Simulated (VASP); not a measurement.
**CaBrCl: single point with PBE+D3(BJ)**

The system is CaBrCl, a slab with vacuum.

```xyz
3
Lattice="4.1386 0.0000 0.0000 -2.0693 3.5841 0.0000 0.0000 0.0000 32.0000" Properties=species:S:1:pos:R:3 pbc="T T T"
Ca    0.0000    0.0000   16.0825
Cl    0.0000    2.3894   17.4596
Br    2.0693    1.1947   14.4579
```

The cell was built by a generator and needn't be a form met in nature.

```
Program                : VASP 6.6.1
Task                   : single point
Functional             : PBE
Dispersion             : D3(BJ)
Potentials or basis    : VASP PAW PBE potentials, release 64 (Ca_sv, Cl, Br)
Cutoff                 : 520 eV
k mesh                 : 6 × 6 × 1
Occupations            : gaussian, width 0.02 eV
Spin                   : no spin polarisation
Dipole correction      : yes
Further INCAR settings : ALGO = Fast; EDIFF = 1e-06; NBANDS = 19
```

| Property | Result |
| --- | --- |
| Largest force | 0.018 eV/Å |
| Band gap on the k mesh | 5.13 eV, indirect (least direct gap 5.51 eV) |
| Dispersion energy per atom | -0.162 eV |
| Ionisation potential of the upper face | 7.49 eV |

Forces in eV/Å, atoms in the order of the input:
```
Ca   0.000  0.000 -0.002
Cl   0.000  0.000  0.018
Br   0.000  0.000 -0.017
```

Levels at points of the mesh, in eV from the valence-band top:
```tsv
k point	band 10	band 11	band 12	band 13	band 14	band 15
(0.00, 0.00, 0.00)	-0.37	0.00	0.00	5.51	5.89	5.89
(0.50, 0.00, 0.00)	-0.92	-0.49	-0.41	5.13	6.78	7.00
```

It took 98 s on 1 thread of Intel(R) Xeon(R) Platinum 8488C (Sapphire Rapids), on a shared host, peak memory 0.59 GiB.

A hybrid or GW would open this gap; PBE tends to underestimate it.
